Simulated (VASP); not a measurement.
# BP in VASP: further runs, part 3 of 3

VASP 6.6.1. The steps go on from the part before.

### Step 5. Single point, HSE06 (epitaxial 111 strain -2.0%)

Input file POSCAR:

```
BP
1.0
    0.0359308452      2.2588802008      2.2588802008
    2.2588802008      0.0359308452      2.2588802008
    2.2588802008      2.2588802008      0.0359308452
B P
1 1
Direct
    0.0006742331      0.0006742331      0.0006742331
    0.2493257669      0.2493257669      0.2493257669
```

Input file INCAR.step1:

```
  PREC = Accurate
  ENCUT = 520
  EDIFF = 1E-5
  ISMEAR = 0
  SIGMA = 0.01
  LREAL = F
  LASPH = T
  NELM = 60
  ALGO = Normal
  ISIF = 2
  LWAVE = T
  NBANDS = 11
  GGA = PE
```

Input file INCAR.step2:

```
  PREC = Accurate
  ENCUT = 520
  EDIFF = 1E-6
  ISMEAR = 0
  SIGMA = 0.01
  LREAL = F
  LASPH = T
  NELM = 60
  ALGO = Normal
  ISIF = 2
  LWAVE = F
  LCHARG = T
  GGA = PE
  LHFCALC = T
  HFSCREEN = 0.2079
  PRECFOCK = Normal
  LELF = T
  LVHAR = T
  NBANDS = 11
  ISTART = 1
```

Input file KPOINTS:

```
regular mesh
0
Gamma
  6 6 6
```

Potentials or basis: VASP PAW PBE potentials, release 64 (B, P).

Launch:

```console
> cat potpaw_PBE.64/B/POTCAR potpaw_PBE.64/P/POTCAR > POTCAR
> cp INCAR.step1 INCAR
> mpirun -np 1 vasp_std > vasp.out
> cp INCAR.step2 INCAR
> mpirun -np 1 vasp_std > vasp.out
```

OUTCAR:

```text
PREC = Accurate
   ENCUT = 520
   EDIFF = 1E-6
   ISMEAR = 0
   LREAL = F
   LASPH = T
   NELM = 60
   ISIF = 2
   GGA = PE
   LHFCALC = T
   HFSCREEN = 0.2079
   PRECFOCK = Normal
   ISTART = 1

 ion  position               nearest neighbor table
   1  0.001  0.001  0.001-   2 1.93   2 1.93   2 1.93   2 1.96
   2  0.249  0.249  0.249-   1 1.93   1 1.93   1 1.93   1 1.96

  LATTYP: Found a trigonal (rhomboedric) cell.
 ALAT       =     3.1947410770
 COS(alpha) =     0.5158412274

  Lattice vectors:

 A1 = (   0.0359308452,   2.2588802008,   2.2588802008)
 A2 = (   2.2588802008,   0.0359308452,   2.2588802008)
 A3 = (   2.2588802008,   2.2588802008,   0.0359308452)

Analysis of symmetry for initial positions (statically):
=====================================================================
 Subroutine PRICEL returns:
 Original cell was already a primitive cell.

 Routine SETGRP: Setting up the symmetry group for a
 trigonal (rhombohedral) supercell.

 Subroutine GETGRP returns: Found  6 space group operations
 (whereof  6 operations were pure point group operations)
 out of a pool of 12 trial point group operations.

The static configuration has the point symmetry C_3v.

Analysis of symmetry for dynamics (positions and initial velocities):
=====================================================================
 Subroutine PRICEL returns:
 Original cell was already a primitive cell.

 Routine SETGRP: Setting up the symmetry group for a
 trigonal (rhombohedral) supercell.

 Subroutine GETGRP returns: Found  6 space group operations
 (whereof  6 operations were pure point group operations)
 out of a pool of 12 trial point group operations.

The dynamic configuration has the point symmetry C_3v.

 Subroutine INISYM returns: Found  6 space group operations
 (whereof  6 operations are pure point group operations),
 and found     1 'primitive' translations
[... 127 lines left out ...]
   AEXX    =    0.2500 exact exchange contribution
   HFSCREEN=    0.2079 screening length (either q_TF or 0.3 A-1)
   HFSCREENC=   0.2079 screening length for correlation (either q_TF or 0.3 A-1)
   ENCUTFOCK=  -1.0 apply spherical cutoff to Coloumb kernel
   IVDW    =     0    specifies the selected vdW correction
   LEPSILON=     F    determine dielectric tensor
   LRPA    =     F    only Hartree local field effects (RPA)
 non-spin polarized calculation
 Gauss-broadening in eV      SIGMA  =   0.01
  energy-cutoff  :      520.00
  volume of cell :       22.50
 maximum number of plane-waves:       616
  NGX = 18; NGY = 18; NGZ = 18

 number of electron       8.0000000 magnetization

 Free energy of the ion-electron system (eV)
  ---------------------------------------------------
  ext. energy  EPLUGINS =         0.00000000
  ---------------------------------------------------
  free energy    TOTEN  =       -14.80562488 eV

  energy without entropy =      -14.80562488  energy(sigma->0) =      -14.80562488

 E-fermi :   7.5824     XC(G=0):  -9.1319

 val. band max:        7.5368782384   @ k =   0.0000   0.0000   0.0000
 cond. band min:       9.3719022149   @ k =   0.5000   0.5000  -0.0000
 fundamental gap:      1.8350239766
 Fermi energy:         7.5823912661

 k-point     1 :       0.0000    0.0000    0.0000
  band No.  band energies     occupation
      1     -10.0010      2.00000
      2       7.2961      2.00000
      3       7.5369      2.00000
      4       7.5369      2.00000
      5      11.5338      0.00000
      6      12.0045      0.00000
      7      12.0045      0.00000
      8      16.7869      0.00000
      9      20.3476      0.00000
     10      21.0334      0.00000
     11      21.0334      0.00000
[... 309 lines left out ...]
 k-point    24 :      -0.3333    0.5000    0.1667
  band No.  band energies     occupation
      1      -4.1518      2.00000
      2      -1.9105      2.00000
      3       1.4329      2.00000
      4       1.6183      2.00000
      5      12.1244      0.00000
      6      12.9754      0.00000
      7      18.1212      0.00000
      8      19.0230      0.00000
      9      22.2985      0.00000
     10      25.7165      0.00000
     11      26.1240      0.00000

 [... further k-points ...]

------------------------ aborting loop because EDIFF is reached ----------------------------------------

  FORCE on cell =-STRESS in cart. coord.  units (eV):
  Direction    XX          YY          ZZ          XY          YZ          ZX
  --------------------------------------------------------------------------------------
  -------------------------------------------------------------------------------------
  Total        0.6679330      0.6679330      0.6679330     -0.4714952     -0.4714952     -0.4714952
  in kB       47.5576887     47.5576887     47.5576887    -33.5710658    -33.5710658    -33.5710658
  external PRESSURE =      47.5576887 kB  Pullay stress =       0.0000000 kB

 VOLUME and BASIS-vectors are now :
 -----------------------------------------------------------------------------
  energy-cutoff  :      520.00
  volume of cell :       22.50
      direct lattice vectors                 reciprocal lattice vectors
     0.035930845  2.258880201  2.258880201    -0.226701181  0.223151623  0.223151623
     2.258880201  0.035930845  2.258880201     0.223151623 -0.226701181  0.223151623
     2.258880201  2.258880201  0.035930845     0.223151623  0.223151623 -0.226701181

 POSITION                                       TOTAL-FORCE (eV/Angst)
 -----------------------------------------------------------------------------------
      0.00307      0.00307      0.00307         0.001384      0.001384      0.001384
      1.13535      1.13535      1.13535        -0.001384     -0.001384     -0.001384
 -----------------------------------------------------------------------------------
    total drift:                               -0.000020     -0.000020     -0.000020

  FREE ENERGIE OF THE ION-ELECTRON SYSTEM (eV)
  ---------------------------------------------------
  free  energy   TOTEN  =       -14.8056248843 eV

  energy  without entropy=      -14.8056248843  energy(sigma->0) =      -14.80562488
```

OUTCAR.step1:

```text
PREC = Accurate
   ENCUT = 520
   EDIFF = 1E-5
   ISMEAR = 0
   LREAL = F
   LASPH = T
[... 557 lines left out ...]
 -----------------------------------------------------------------------------------
      0.00307      0.00307      0.00307         0.007431      0.007431      0.007431
      1.13535      1.13535      1.13535        -0.007431     -0.007431     -0.007431
 -----------------------------------------------------------------------------------
    total drift:                                0.000012      0.000012      0.000012

  FREE ENERGIE OF THE ION-ELECTRON SYSTEM (eV)
  ---------------------------------------------------
  free  energy   TOTEN  =       -12.8792208577 eV

  energy  without entropy=      -12.8792208577  energy(sigma->0) =      -12.87922086
```

OSZICAR.step1:

```text
N       E                     dE             d eps       ncg     rms          rms(c)
DAV:   1     0.845958486925E+01    0.84596E+01   -0.40604E+03   704   0.661E+02
DAV:   2    -0.131516466003E+02   -0.21611E+02   -0.20589E+02   967   0.110E+02
DAV:   3    -0.136751657602E+02   -0.52352E+00   -0.52243E+00   885   0.148E+01
DAV:   4    -0.136769890789E+02   -0.18233E-02   -0.18231E-02   826   0.107E+00
DAV:   5    -0.136769977551E+02   -0.86762E-05   -0.86761E-05   870   0.693E-02    0.762E+00
DAV:   6    -0.129913647505E+02    0.68563E+00   -0.15044E+00   812   0.544E+00    0.409E+00
DAV:   7    -0.128869623213E+02    0.10440E+00   -0.27286E-01   882   0.261E+00    0.138E+00
DAV:   8    -0.128786858606E+02    0.82765E-02   -0.28654E-02   843   0.982E-01    0.208E-01
DAV:   9    -0.128790149317E+02   -0.32907E-03   -0.72365E-04   824   0.185E-01    0.138E-01
DAV:  10    -0.128792093120E+02   -0.19438E-03   -0.24437E-04   814   0.992E-02    0.284E-02
DAV:  11    -0.128792197786E+02   -0.10467E-04   -0.11906E-05   851   0.225E-02    0.352E-02
DAV:  12    -0.128792208577E+02   -0.10791E-05   -0.38511E-06   406   0.103E-02
   1 F= -.12879221E+02 E0= -.12879221E+02  d E =-.240835E-81
```

Run time: 4.7 min. Hardware: 1 thread of Intel Xeon 6975P-C (Granite Rapids), shared host; peak memory 0.24 GiB.

What came out:

```
Free energy            : -14.8056 eV
Pressure               : 4.8 GPa
Band gap on the k mesh : 1.83 eV (least direct gap 4.00 eV)
```

Forces in eV/Å, atoms in the order of the input:
```
B    0.001  0.001  0.001
P   -0.001 -0.001 -0.001
```

Caveat: the cell differs from its parent crystal (epitaxial 111 strain -2.0%); the cell stands under pressure; the PAW data sets were made with another functional, which shifts forces and pressure a little. A k mesh can miss the band edges.

### Step 6. Summary

```csv
cell,gap on the mesh (eV),pressure (GPa)
"a = 3.208 Å, angles 60.0°, 2 atoms, atomic positions A",2.06,-1.9
"a = 3.182 Å, angles 57.9°, 2 atoms, atomic positions B",1.50,12.6
"a = 3.188 Å, angles 58.4°, 2 atoms, atomic positions C",1.68,8.5
"a = 3.195 Å, angles 58.9°, 2 atoms, atomic positions D",1.83,4.8
```

Alike in all rows: task single point; level HSE06; potentials or basis VASP PAW PBE potentials, release 64 (B, P); no spin polarisation; k mesh 6 × 6 × 6; cutoff (eV) 520; smearing gaussian 0.01 eV.

Caveats: the PAW data sets were made with another functional, which shifts forces and pressure a little; the cell stands under pressure (at least some runs).

Absolute energies hang on the potentials; compare differences alone.
